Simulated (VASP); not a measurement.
# CBrCl₂F: training a force field on the fly

CBrCl₂F, molecule in box, 5 atoms in the cell. PBE, machine-learned force field trained on the fly; PAW potentials F, C, Cl, Br (PBE set).

## Input

INCAR.step1:
```
  PREC = Normal
  ENCUT = 400
  EDIFF = 1E-5
  LREAL = False
  ALGO = Fast
  NELMIN = 4
  NELM = 100
  ISYM = 0
  ISMEAR = 0
  SIGMA = 0.05
  LWAVE = False
  LCHARG = False
  IBRION = 0
  ISIF = 2
  TEBEG = 300
  POTIM = 0.7
  RANDOM_SEED = 533393 0 0
  MDALGO = 1
  ANDERSEN_PROB = 0.1
  NSW = 160
  ML_LMLFF = True
  ML_MODE = train
  ML_CTIFOR = 1E-6
  ML_WTSIF = 1E-10
  ML_NMDINT = 1
  ML_ICRITERIA = 0
```

INCAR.step2:
```
  PREC = Normal
  ENCUT = 400
  EDIFF = 1E-5
  LREAL = False
  ALGO = Fast
  NELMIN = 4
  NELM = 100
  ISYM = 0
  ISMEAR = 0
  SIGMA = 0.05
  LWAVE = False
  LCHARG = False
  IBRION = 0
  ISIF = 2
  TEBEG = 180
  POTIM = 0.7
  RANDOM_SEED = 913551 0 0
  MDALGO = 3
  LANGEVIN_GAMMA = 10 10 10 10
  NSW = 2500
  TEEND = 375
  ML_LMLFF = True
  ML_MODE = train
  ML_CTIFOR = 0.02
  ML_WTSIF = 1E-10
  ML_NMDINT = 2
```

INCAR.step3:
```
  PREC = Normal
  ENCUT = 400
  EDIFF = 1E-5
  LREAL = False
  ALGO = Fast
  NELMIN = 4
  NELM = 100
  ISYM = 0
  ISMEAR = 0
  SIGMA = 0.05
  LWAVE = False
  LCHARG = False
  ML_LMLFF = True
  ML_MODE = refit
  ML_WTSIF = 1E-10
```

INCAR.step4:
```
  PREC = Normal
  ENCUT = 400
  ISYM = 0
  ISMEAR = 0
  SIGMA = 0.05
  LWAVE = False
  LCHARG = False
  ML_LMLFF = True
  ML_MODE = run
  NWRITE = 2
  IBRION = -1
  NSW = 0
```

INCAR.step5:
```
  PREC = Normal
  ENCUT = 400
  EDIFF = 1E-5
  LREAL = False
  ALGO = Fast
  NELMIN = 4
  NELM = 100
  ISYM = 0
  ISMEAR = 0
  SIGMA = 0.05
  LWAVE = False
  LCHARG = False
```

INCAR.step6:
```
  PREC = Normal
  ENCUT = 400
  ISYM = 0
  ISMEAR = 0
  SIGMA = 0.05
  LWAVE = False
  LCHARG = False
  ML_LMLFF = True
  ML_MODE = run
  NWRITE = 0
  IBRION = 2
  NSW = 300
  EDIFFG = -2E-4
  ISIF = 2
```

INCAR.step9, as INCAR.step6 but for:
```
- IBRION = 2
- NSW = 300
- EDIFFG = -2E-4
- ISIF = 2
+ IBRION = 5
+ NFREE = 2
+ POTIM = 0.01
+ NSW = 1
```

KPOINTS:
```
k-points
0
Gamma
  1 1 1
```

POSCAR.step1:
```
CBrCl2F
1.0
    9.0000000000      0.0000000000      0.0000000000
    0.0000000000      9.0000000000      0.0000000000
    0.0000000000      0.0000000000      8.5000000000
F C Cl Br
1 1 2 1
Direct
    0.4994944500      0.4808555600      0.6189823500
    0.5148499900      0.4684777700      0.4636882300
    0.6551611100      0.3381222300      0.4241588200
    0.3448388900      0.4101000000      0.3833235300
    0.5694277800      0.6618777700      0.3810176500
```

Commands (each step's output is kept before the next begins):
```
cat potpaw_PBE.64/F/POTCAR potpaw_PBE.64/C/POTCAR potpaw_PBE.64/Cl/POTCAR potpaw_PBE.64/Br/POTCAR > POTCAR
cp INCAR.step1 INCAR
cp POSCAR.step1 POSCAR
mpirun -np 4 vasp_gam > vasp.out
cp ML_ABN ../ML_AB
cp CONTCAR POSCAR
cp ../ML_AB ML_AB
cp INCAR.step2 INCAR
mpirun -np 4 vasp_gam > vasp.out
cp ML_ABN ../ML_AB
cp CONTCAR POSCAR
cp ../ML_AB ML_AB
cp INCAR.step3 INCAR
mpirun -np 4 vasp_gam > vasp.out
cp ML_FFN ../ML_FF
cp ../ML_FF ML_FF
rm ML_AB
cp INCAR.step4 INCAR
mpirun -np 4 vasp_gam > vasp.out
cp INCAR.step5 INCAR
mpirun -np 4 vasp_gam > vasp.out
cp INCAR.step6 INCAR
cp POSCAR.step1 POSCAR
mpirun -np 4 vasp_gam > vasp.out
cp CONTCAR ../POSCAR.min
cp CONTCAR POSCAR
cp INCAR.step5 INCAR
mpirun -np 4 vasp_gam > vasp.out
cp INCAR.step4 INCAR
mpirun -np 4 vasp_gam > vasp.out
cp INCAR.step9 INCAR
mpirun -np 4 vasp_gam > vasp.out
# HESSEMAT: energy, positions and Cartesian Hessian from this step
cp HESSEMAT ../HESSEMAT
```

## Result

- Force error of the fit (eV/Å): 0.004
- Energy error of the fit (eV/atom): 0.0001
- DFT steps: 180

The training runs are MD at 180 to 375 K, 1.9 ps in all.

Between the last frame of the training run and the structure relaxed on the force field, the force field gives 0.137 eV and DFT 0.132 eV.

ML_LOGFILE.step1:
```
# STATUS This line describes the overall status of each step.
# STATUS
# STATUS nstep ..... MD time step or input structure counter
# STATUS state ..... One-word description of step action
# STATUS             - "accurate"  (1) : Errors are low, force field is used
# STATUS             - "threshold" (2) : Errors exceeded threshold, structure is sampled from ab initio
# STATUS             - "learning"  (3) : Stored configurations are used for training force field
# STATUS             - "critical"  (4) : Errors are high, ab initio sampling and learning is enforced
# STATUS             - "predict"   (5) : Force field is used in prediction mode only, no error checking
# STATUS             - "predfast"  (6) : Prediction mode only, no error checking, no error estimates
# STATUS             - "interval"  (7) : Errors exceeded threshold, but too close to last sampling (ML_NMDINT)
# STATUS is ........ Integer representation of above one-word description (integer in parenthesis)
# STATUS doabin .... Perform ab initio calculation (T/F)
# STATUS iff ....... Force field available (T/F, False after startup hints to possible convergence problems)
[... 34 lines left out ...]
BEEF                  157   2.76801578E-06   2.44352236E-03   1.13522924E-03   1.00000000E-06   1.00750626E-01   5.54684898E-02
BEEF                  158   2.64153831E-06   2.25551358E-03   1.05758451E-03   1.00000000E-06   9.63132454E-02   5.36965359E-02
BEEF                  159   2.53423011E-06   2.09001556E-03   9.91029741E-04   1.00000000E-06   1.02154508E-01   5.56339456E-02
BEEF                  160   2.44303646E-06   1.94864892E-03   9.33927786E-04   1.00000000E-06   1.01631402E-01   5.54902933E-02
ERR                   157   4.27175229E-05   6.12796390E-03   2.25855120E+00
ERR                   158   4.25779299E-05   6.11793969E-03   2.29147608E+00
ERR                   159   4.21178798E-05   6.09760430E-03   2.25424079E+00
ERR                   160   4.18724379E-05   6.08598527E-03   2.25561319E+00
```

ML_LOGFILE.step2:
```
# STATUS This line describes the overall status of each step.
# STATUS
# STATUS nstep ..... MD time step or input structure counter
# STATUS state ..... One-word description of step action
# STATUS             - "accurate"  (1) : Errors are low, force field is used
# STATUS             - "threshold" (2) : Errors exceeded threshold, structure is sampled from ab initio
# STATUS             - "learning"  (3) : Stored configurations are used for training force field
# STATUS             - "critical"  (4) : Errors are high, ab initio sampling and learning is enforced
# STATUS             - "predict"   (5) : Force field is used in prediction mode only, no error checking
# STATUS             - "predfast"  (6) : Prediction mode only, no error checking, no error estimates
# STATUS             - "interval"  (7) : Errors exceeded threshold, but too close to last sampling (ML_NMDINT)
# STATUS is ........ Integer representation of above one-word description (integer in parenthesis)
# STATUS doabin .... Perform ab initio calculation (T/F)
# STATUS iff ....... Force field available (T/F, False after startup hints to possible convergence problems)
[... 34 lines left out ...]
BEEF                 2497   3.09020794E-05   5.77922206E-03   3.15442969E-03   2.00000000E-02   4.46789146E-02   2.93808931E-02
BEEF                 2498   3.15698265E-05   5.65253901E-03   3.05772283E-03   2.00000000E-02   4.47332004E-02   2.91332362E-02
BEEF                 2499   3.23248288E-05   5.53394602E-03   2.96561502E-03   2.00000000E-02   4.48070575E-02   2.89062622E-02
BEEF                 2500   3.30532083E-05   5.40507657E-03   2.85649062E-03   2.00000000E-02   4.48858344E-02   2.86534479E-02
ERR                   127   4.51302240E-05   6.08776805E-03   2.21787339E+00
ERR                  1171   4.98013680E-05   6.44784333E-03   2.37819614E+00
ERR                  1202   5.91493777E-05   6.41159986E-03   2.22592944E+00
ERR                  1381   5.58308940E-05   6.93795375E-03   2.23800974E+00
```

ML_LOGFILE.step3:
```
# STATUS This line describes the overall status of each step.
# STATUS
# STATUS nstep ..... MD time step or input structure counter
# STATUS state ..... One-word description of step action
# STATUS             - "accurate"  (1) : Errors are low, force field is used
# STATUS             - "threshold" (2) : Errors exceeded threshold, structure is sampled from ab initio
# STATUS             - "learning"  (3) : Stored configurations are used for training force field
# STATUS             - "critical"  (4) : Errors are high, ab initio sampling and learning is enforced
# STATUS             - "predict"   (5) : Force field is used in prediction mode only, no error checking
# STATUS             - "predfast"  (6) : Prediction mode only, no error checking, no error estimates
# STATUS             - "interval"  (7) : Errors exceeded threshold, but too close to last sampling (ML_NMDINT)
# STATUS is ........ Integer representation of above one-word description (integer in parenthesis)
# STATUS doabin .... Perform ab initio calculation (T/F)
# STATUS iff ....... Force field available (T/F, False after startup hints to possible convergence problems)
[... 20 lines left out ...]
# BEEF bee_ave_stress ... Bayesian error estimate of stresses (average) (kB)
# BEEF              nstep       bee_energy    bee_max_force    bee_ave_force        threshold   bee_max_stress   bee_ave_stress
# BEEF                  2                3                4                5                6                7                8
# SPRSC This line shows the results of sparsification regarding the number
# SPRSC of reference structures and local reference configurations.
# SPRSC
STATUS                  0  learning  3      T      F         0         0
STATUS                  1  accurate  1      F      T         1         1
SPRSC                   0       180       180 F         32        32 C         41        41 Cl        57        57 Br        33        33
ERR                     0   5.13673622E-05   4.12072295E-03   2.39995474E+00
```

VASP 6.6.1 took 323 s on 4 cores (AMD EPYC 7R43 (Zen 3)), a shared host.
